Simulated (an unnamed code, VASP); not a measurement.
# Te2Mo (2H-MoTe2 4 layers, 2H (AA')) in two plane-wave programs, part 2 of 2

Aim: how closely do two programs agree when they are given the same cell, functional and k mesh? Of the first pair: The structure shown is the start of the unnamed-code relaxation below; VASP solves that cell, so the two are compared at the walk's first step.

VASP 6.6.1 and the unnamed code.

So far: The structure; the unnamed code: relaxation, PBE with D3(BJ).

## (3) VASP: single point, PBE with D3(BJ), start cell, pair 1

Level of this step: PBE with D3(BJ), no spin polarisation; plane waves and PAW (Te, Mo_sv) (VASP).

The same cell, functional, mesh and smearing now go to VASP, with its own data sets.

Lines of VASP's logs that name or quote its potential files are left out.

Input file INCAR:

```
SYSTEM = Te2Mo
PREC = Accurate
ENCUT = 400
EDIFF = 1E-06
NELM = 120
ISMEAR = -1
SIGMA = 0.05
LREAL = .FALSE.
ALGO = Normal
GGA = PE
IVDW = 12
NBANDS = 64
LASPH = .TRUE.
LORBIT = 11
LWAVE = .FALSE.
LCHARG = .FALSE.
ISIF = 2
LDIPOL = .TRUE.
IDIPOL = 3
DIPOL = 0.5 0.5 0.5
LVHAR = .TRUE.
GGA_COMPAT = .FALSE.
EFERMI = MIDGAP
NELMDL = -8
KPAR = 2
```

Input file POSCAR:

```
Te2Mo
1.0
    3.5500000000      0.0000000000      0.0000000000
   -1.7750000000      3.0743900000      0.0000000000
    0.0000000000      0.0000000000     80.9964110000
Te Mo
8 4
Direct
    0.3333332791      0.6666665582      0.3456943296
    0.3333332791      0.6666665582      0.3922902584
    0.0000000000      0.0000000000      0.4330328044
    0.0000000000      0.0000000000      0.4796287208
    0.3333332791      0.6666665582      0.5203712668
    0.3333332791      0.6666665582      0.5669671956
    0.0000000000      0.0000000000      0.6077097416
    0.0000000000      0.0000000000      0.6543056704
    0.0000000000      0.0000000000      0.3689922878
    0.3333332791      0.6666665582      0.4563307626
    0.0000000000      0.0000000000      0.5436692374
    0.3333332791      0.6666665582      0.6310076998
```

Input file KPOINTS:

```
Automatic mesh
0
Gamma
12 12 1
0 0 0
```

Potentials, in the order of the species: Te and Mo_sv (PBE family, release 64).

Command:

```bash
$ mpirun -np 2 vasp_std
```

Numbers of over 12 decimals in the logs are rounded to 6 here.

The program printed:

```text
[banner, memory and clock lines left out]
running    2 mpi-ranks, on    1 nodes
 distrk:  each k-point on    1 cores,    2 groups
 distr:  one band on    1 cores,    1 groups

 POSCAR found type information on POSCAR TeMo
 POSCAR found :  2 types and      12 ions
 LDA part: xc-table for (Slater+PW92), standard interpolation
|                                                                             |
|           W    W    AA    RRRRR   N    N  II  N    N   GGGG   !!!           |
|           W    W   A  A   R    R  NN   N  II  NN   N  G    G  !!!           |
|           W    W  A    A  R    R  N N  N  II  N N  N  G       !!!           |
|           W WW W  AAAAAA  RRRRR   N  N N  II  N  N N  G  GGG   !            |
|           WW  WW  A    A  R   R   N   NN  II  N   NN  G    G                |
|           W    W  A    A  R    R  N    N  II  N    N   GGGG   !!!           |
|                                                                             |
|     One of the lattice vectors is very long (>50 A), but AMIN is rather     |
|     large. This can spoil convergence since charge sloshing might occur     |
|     along the long lattice vector. If problems with convergence are         |
|     observed, try to decrease AMIN to a smaller value (e.g. 0.01).          |
|     Note: This warning only applies if the self-consistency cycle is        |
|     used.                                                                   |
|                                                                             |

 POSCAR, INCAR and KPOINTS ok, starting setup
 FFT: planning ... GRIDC
 FFT: planning ... GRID_SOFT
 FFT: planning ... GRID
 WAVECAR not read
 entering main loop
       N       E                     dE             d eps       ncg     rms          rms(c)
DAV:   1     0.730626215179E+03    0.73063E+03   -0.43835E+04  3072   0.103E+03
DAV:   2    -0.860322556062E+01   -0.73923E+03   -0.72447E+03  3200   0.256E+02
DAV:   3    -0.715168702994E+02   -0.62914E+02   -0.61812E+02  2928   0.664E+01
DAV:   4    -0.745540982116E+02   -0.30372E+01   -0.30010E+01  3384   0.136E+01
DAV:   5    -0.746406542036E+02   -0.86556E-01   -0.86150E-01  3424   0.254E+00
DAV:   6    -0.746430745789E+02   -0.24204E-02   -0.24170E-02  3392   0.386E-01
DAV:   7    -0.746431510062E+02   -0.76427E-04   -0.76331E-04  3432   0.716E-02
DAV:   8    -0.746431546003E+02   -0.35941E-05   -0.35926E-05  3080   0.125E-02    0.270E+01
DAV:   9    -0.732345079213E+02    0.14086E+01   -0.20816E+01  2736   0.160E+01    0.127E+01
DAV:  10    -0.733655769687E+02   -0.13107E+00   -0.23362E+01  2664   0.152E+01    0.103E+01
DAV:  11    -0.717910819725E+02    0.15745E+01   -0.47685E+00  2752   0.717E+00    0.490E+00
DAV:  12    -0.718077218427E+02   -0.16640E-01   -0.14344E+00  3048   0.367E+00    0.237E+00
DAV:  13    -0.717486689526E+02    0.59053E-01   -0.26896E-01  2840   0.183E+00    0.656E-01
DAV:  14    -0.717498459799E+02   -0.11770E-02   -0.18250E-02  3176   0.430E-01    0.504E-01
[...]
DAV:  23    -0.717493848008E+02   -0.72201E-04   -0.58807E-06  2280   0.470E-03    0.101E-02
DAV:  24    -0.717494094899E+02   -0.24689E-04   -0.66932E-07  1872   0.215E-03    0.615E-03
DAV:  25    -0.717494287564E+02   -0.19266E-04   -0.49578E-07  1728   0.176E-03    0.419E-03
DAV:  26    -0.717494564628E+02   -0.27706E-04   -0.91439E-07  1848   0.215E-03    0.934E-04
DAV:  27    -0.717494691465E+02   -0.12684E-04   -0.33250E-07  1672   0.153E-03    0.268E-03
DAV:  28    -0.717494734614E+02   -0.43149E-05   -0.74721E-08  1448   0.919E-04    0.136E-03
DAV:  29    -0.717494790960E+02   -0.56346E-05   -0.10054E-07  1616   0.768E-04    0.461E-04
DAV:  30    -0.717494799823E+02   -0.88630E-06   -0.57618E-09  1384   0.295E-04
   1 F= -.77565773E+02 E0= -.77565725E+02  d E =-.964290E-04
```

OUTCAR, selected parts (step 3):

```text
ion  position               nearest neighbor table
   1  0.333  0.667  0.346-   9 2.79   9 2.79   9 2.79
   2  0.333  0.667  0.392-   9 2.79   9 2.79   9 2.79
   3  0.000  0.000  0.433-  10 2.79  10 2.79  10 2.79
   4  0.000  0.000  0.480-  10 2.79  10 2.79  10 2.79
   5  0.333  0.667  0.520-  11 2.79  11 2.79  11 2.79
   6  0.333  0.667  0.567-  11 2.79  11 2.79  11 2.79
   7  0.000  0.000  0.608-  12 2.79  12 2.79  12 2.79
   8  0.000  0.000  0.654-  12 2.79  12 2.79  12 2.79
   9  0.000  0.000  0.369-   1 2.79   1 2.79   1 2.79   2 2.79   2 2.79   2 2.79
  10  0.333  0.667  0.456-   3 2.79   4 2.79   3 2.79   3 2.79   4 2.79   4 2.79
  11  0.000  0.000  0.544-   6 2.79   6 2.79   6 2.79   5 2.79   5 2.79   5 2.79
  12  0.333  0.667  0.631-   7 2.79   7 2.79   7 2.79   8 2.79   8 2.79   8 2.79

  LATTYP: Found a hexagonal cell.
 ALAT       =     3.5500000000
 C/A-ratio  =    22.8158904225

 Subroutine GETGRP returns: Found 12 space group operations
 (whereof  6 operations were pure point group operations)

The static configuration has the point symmetry C_3v.
 The point group associated with its full space group is D_3d.

 Found     19 irreducible k-points:

   k-points           NKPTS =     19   k-points in BZ     NKDIM =     19   number of bands    NBANDS=     64

   dimension x,y,z NGX =    24 NGY =   24 NGZ =  540
   dimension x,y,z NGXF=    48 NGYF=   48 NGZF= 1080

   ENCUT  =  400.0 eV  29.40 Ry    5.42 a.u.   5.79  5.79132.08*2*pi/ulx,y,z

   NELECT =     104.0000    total number of electrons

 k-points in reciprocal lattice and weights: Automatic mesh
   0.00000000  0.00000000  0.00000000       0.007
   0.08333333  0.00000000  0.00000000       0.042
   0.16666667  0.00000000  0.00000000       0.042
   0.25000000  0.00000000  0.00000000       0.042
   0.33333333  0.00000000  0.00000000       0.042
   0.41666667  0.00000000  0.00000000       0.042
   0.50000000  0.00000000  0.00000000       0.021
   0.08333333  0.08333333  0.00000000       0.042
   0.16666667  0.08333333  0.00000000       0.083
[...]
0.33333333  0.25000000  0.00000000       0.083
   0.33333333  0.33333333  0.00000000       0.014

 dipolmoment           0.000000      0.000000      0.000019 electrons x Angstroem

 average (electrostatic) potential at core
       1 -94.6141       2 -94.6353       3 -94.6421       4 -94.6414       5 -94.6414
       6 -94.6420       7 -94.6352       8 -94.6138       9 -81.9737      10 -81.9725
      11 -81.9724      12 -81.9735

 E-fermi :   0.0070

 k-point     1 :       0.0000    0.0000    0.0000
  band No.  band energies     occupation
    ...
     48      -1.1220      2.00000
     49      -1.1220      2.00000
     50      -0.5814      1.99998
     51      -0.4742      1.99987
     52      -0.4241      1.99964
     53       2.4174      0.00000
     54       2.4174      0.00000
     55       2.4422      0.00000
     56       2.4422      0.00000
     57       2.4838      0.00000
    ...

 k-point     2 :       0.0833    0.0000    0.0000
  band No.  band energies     occupation
    ...
     48      -1.1089      2.00000
     49      -1.1071      2.00000
     50      -0.5000      1.99992
     51      -0.4980      1.99992
     52      -0.4976      1.99992
     53       2.0630      0.00000
     54       2.0741      0.00000
     55       2.0953      0.00000
     56       2.1507      0.00000
     57       2.1608      0.00000
    ...

 k-point     3 :       0.1667    0.0000    0.0000
  band No.  band energies     occupation
    ...
     48      -1.1761      2.00000
     49      -1.1627      2.00000
     50      -0.7913      2.00000
     51      -0.7719      2.00000
     52      -0.7352      2.00000
     53       1.3048      0.00000
     54       1.3614      0.00000
     55       1.4486      0.00000
     56       1.5252      0.00000
     57       1.5989      0.00000
    ...

 Edisp (eV)   -5.81629

  Total     -10.10003   -10.10003   -17.23835     0.00000     0.00000     0.00000
  in kB     -18.30545   -18.30544   -31.24303     0.00000     0.00000     0.00000
  external pressure =      -22.62 kB  Pullay stress =        0.00 kB

  energy-cutoff  :      400.00
  volume of cell :      884.00
      direct lattice vectors                 reciprocal lattice vectors
     3.550000000  0.000000000  0.000000000     0.281690141  0.162633888  0.000000000
    -1.775000000  3.074390000  0.000000000     0.000000000  0.325267777  0.000000000
     0.000000000  0.000000000 80.996411000     0.000000000  0.000000000  0.012346226

 POSITION                                       TOTAL-FORCE (eV/Angst)
 -----------------------------------------------------------------------------------
      0.00000      2.04959     28.00000         0.000000     -0.000000      1.068393
      0.00000      2.04959     31.77410         0.000000      0.000000     -0.983186
      0.00000      0.00000     35.07410         0.000000      0.000000      1.008099
      0.00000      0.00000     38.84820        -0.000000      0.000000     -1.006745
      0.00000      2.04959     42.14820         0.000000     -0.000000      1.006745
      0.00000      2.04959     45.92231        -0.000000     -0.000000     -1.008099
      0.00000      0.00000     49.22231        -0.000000      0.000000      0.983186
      0.00000      0.00000     52.99641        -0.000000      0.000000     -1.068393
      0.00000      0.00000     29.88705        -0.000000      0.000000     -0.016727
      0.00000      2.04959     36.96115         0.000000      0.000000      0.000113
      0.00000      0.00000     44.03526        -0.000000     -0.000000     -0.000113
      0.00000      2.04959     51.10936         0.000000     -0.000000      0.016727
 -----------------------------------------------------------------------------------
    total drift:                               -0.000000      0.001679      0.003568

  FREE ENERGIE OF THE ION-ELECTRON SYSTEM (eV)
  ---------------------------------------------------
  free  energy   TOTEN  =       -77.5657731777 eV

  energy  without entropy=      -77.5656767487  energy(sigma->0) =      -77.56572496

 vacuum level on the upper side and lower side of the slab         4.341         4.341

 total charge
# of ion       s       p       d       tot
------------------------------------------
    1        1.385   1.949   0.052   3.386
    2        1.388   1.943   0.055   3.386
    3        1.388   1.942   0.055   3.385
    4        1.388   1.942   0.055   3.385
    5        1.388   1.942   0.055   3.385
    6        1.388   1.942   0.055   3.385
    7        1.388   1.943   0.055   3.386
    8        1.385   1.949   0.052   3.386
    9        2.238   6.126   3.891  12.256
   10        2.239   6.125   3.893  12.258
   11        2.239   6.125   3.893  12.258
   12        2.238   6.126   3.891  12.256
--------------------------------------------------
tot         20.050  40.053  16.007  76.110

[... 3 further parts left out ...]
```

This run has no spin polarisation, so a moment on Mo, if there is one, isn't seen.

## (4) Comparison

Known differences besides the potentials themselves: the unnamed code cuts the interaction across the vacuum, VASP repeats the sheet with a dipole correction (LDIPOL); the data sets hold 184 valence electrons in the unnamed code (on its PAW soft_1 files) and 104 in VASP; the cutoff is 420 eV in the unnamed code and 400 eV in VASP. Total energies have different zeros and are not compared.

Forces on 8 of the 12 atoms, those with the largest forces and the largest differences (eV/Å; atoms numbered as in POSCAR):

```tsv
atom	unnamed code x, y, z	VASP x, y, z
Te1	0.000, 0.000, 1.078	0.000, 0.000, 1.068
Te2	0.000, 0.000, -0.995	0.000, 0.000, -0.983
Te3	0.000, 0.000, 1.020	0.000, 0.000, 1.008
Te4	0.000, 0.000, -1.018	0.000, 0.000, -1.007
Te5	0.000, 0.000, 1.018	0.000, 0.000, 1.007
Te6	0.000, 0.000, -1.020	0.000, 0.000, -1.008
Te7	0.000, 0.000, 0.995	0.000, 0.000, 0.983
Te8	0.000, 0.000, -1.078	0.000, 0.000, -1.068
```

The forces differ by 5.4 meV/Å r.m.s., which is 1.1 % of the r.m.s. force of 0.479 eV/Å (both taken over all components). Where the cell holds vacuum, a pressure given here is an average over it and none of the material.

## (5) the unnamed code: relaxation, PBE with D3(BJ)

This run makes the geometry at which the two programs are then compared.

The structure compared here is the end of the unnamed-code relaxation.

This is the run of step 2 again, met here at its other cell.

## (6) VASP: single point, PBE with D3(BJ), relaxed cell, pair 2

The same cell, functional, mesh and smearing now go to VASP, with its own data sets.

INCAR is that of step 3.

Input file POSCAR:

```
Te2Mo
1.0
    3.4986606463      0.0000000000      0.0000000000
   -1.7493303232      3.0299289989      0.0000000000
    0.0000000000      0.0000000000     80.9964105232
Te Mo
8 4
Direct
    0.3333333333      0.6666666667      0.3506967232
    0.3333333333      0.6666666667      0.3955834764
    0.0000000000      0.0000000000      0.4353094255
    0.0000000000      0.0000000000      0.4801595530
    0.3333333333      0.6666666667      0.5198404470
    0.3333333333      0.6666666667      0.5646905745
    0.0000000000      0.0000000000      0.6044165236
    0.0000000000      0.0000000000      0.6493032768
    0.0000000000      0.0000000000      0.3731276794
    0.3333333333      0.6666666667      0.4577339566
    0.0000000000      0.0000000000      0.5422660434
    0.3333333333      0.6666666667      0.6268723206
```

KPOINTS is that of step 3.

Command:

```bash
$ mpirun -np 2 vasp_std
```

The program printed:

```text
[banner, memory and clock lines left out]
running    2 mpi-ranks, on    1 nodes
[...]
LDA part: xc-table for (Slater+PW92), standard interpolation
 [... a notice as in an earlier step ...]

 POSCAR, INCAR and KPOINTS ok, starting setup
[...]
entering main loop
       N       E                     dE             d eps       ncg     rms          rms(c)
DAV:   1     0.737955451687E+03    0.73796E+03   -0.44272E+04  3120   0.103E+03
DAV:   2    -0.797939093992E+01   -0.74593E+03   -0.72980E+03  3112   0.259E+02
DAV:   3    -0.712820694280E+02   -0.63303E+02   -0.62054E+02  2912   0.669E+01
DAV:   4    -0.743247488112E+02   -0.30427E+01   -0.30075E+01  3416   0.137E+01
[...]
DAV:  30    -0.718645989137E+02   -0.55040E-05   -0.13264E-07  1584   0.121E-03    0.514E-04
DAV:  31    -0.718646000167E+02   -0.11030E-05   -0.17578E-08  1408   0.481E-04    0.445E-04
DAV:  32    -0.718646006157E+02   -0.59907E-06    0.33807E-09  1384   0.237E-04
   1 F= -.78030067E+02 E0= -.78030020E+02  d E =-.945453E-04
```

From OUTCAR (step 6):

```text
 Edisp (eV)   -6.16547

  Total      -0.40923    -0.40923    -0.24760     0.00000     0.00000    -0.00000
  in kB      -0.76363    -0.76363    -0.46202     0.00000     0.00000    -0.00000
  external pressure =       -0.66 kB  Pullay stress =        0.00 kB

 POSITION                                       TOTAL-FORCE (eV/Angst)
 -----------------------------------------------------------------------------------
     -0.00000      2.01995     28.40518         0.000000     -0.000000     -0.014243
     -0.00000      2.01995     32.04084        -0.000000      0.000000      0.017424
      0.00000      0.00000     35.25850        -0.000000      0.000000     -0.018119
      0.00000      0.00000     38.89120         0.000000     -0.000000      0.016326
     -0.00000      2.01995     42.10521        -0.000000      0.000000     -0.016326
     -0.00000      2.01995     45.73791         0.000000     -0.000000      0.018119
      0.00000      0.00000     48.95557         0.000000     -0.000000     -0.017424
      0.00000      0.00000     52.59123        -0.000000      0.000000      0.014243
      0.00000      0.00000     30.22200         0.000000     -0.000000      0.000208
     -0.00000      2.01995     37.07481         0.000000      0.000000     -0.001118
      0.00000      0.00000     43.92160        -0.000000      0.000000      0.001118
     -0.00000      2.01995     50.77441        -0.000000      0.000000     -0.000208
 -----------------------------------------------------------------------------------
    total drift:                                0.000001     -0.000001      0.000000

  FREE ENERGIE OF THE ION-ELECTRON SYSTEM (eV)
  ---------------------------------------------------
  free  energy   TOTEN  =       -78.0300674693 eV

  energy  without entropy=      -78.0299729240  energy(sigma->0) =      -78.03002020

[... 1 part as in an earlier step ...]

[... 2 further parts left out ...]
[key lines of the parts left out:]
E-fermi :   0.1885
```

## (7) Differences

What differs besides the data sets and the points named for the pairs above, as far as they apply: the data sets hold 184 valence electrons in the unnamed code (on its PAW soft_1 files) and 104 in VASP. Total energies have different zeros and are not compared.

The two programs side by side:

```tsv
quantity	unnamed code	VASP	difference
gap on the k mesh (eV)	0.731	0.725	+0.006
```

The largest component of a force difference here is 17 meV/Å. A gap on the mesh is an upper bound, since the band edges may lie between its points. Where the cell holds vacuum, a pressure given here is an average over it and none of the material.

## (8) Outcome

```yaml
r_m_s_force_difference_single_point_pbe_with_d3_bj_start_cell_pair_1: 1.1 % of the r.m.s. force
difference_in_gap_on_the_k_mesh_single_point_pbe_with_d3_bj_relaxed_cell_pair_2: 0.0061 eV
r_m_s_force_difference_single_point_pbe_with_d3_bj_relaxed_cell_pair_2: 7.6 meV/Å
```

The r.m.s. force difference is 7.6 meV/Å (single point, PBE with D3(BJ), relaxed cell, pair 2), within the 12 meV/Å picked in this series as the mark of a large difference. The data sets hold unlike numbers of valence electrons (184 in the unnamed code and 104 in VASP), so part of the differences may come from the potentials. How closely two codes agree says nothing of how well the functional describes the real material.

[Lines on the potential files, build, host, timing and source positions are cut from VASP's logs without a mark.]

[Logs are printed without paths, hosts, clocks, repeated set-up lines and the standing remarks that a program may print on its own settings, such as how far it seeks lower states.]

[Hosts, paths, dates, database ids (printed as entryN), source tags and the programs' standing remarks are cut or masked in the printed files.]

[VASP runs that did not converge can be left out without a line of their own.]
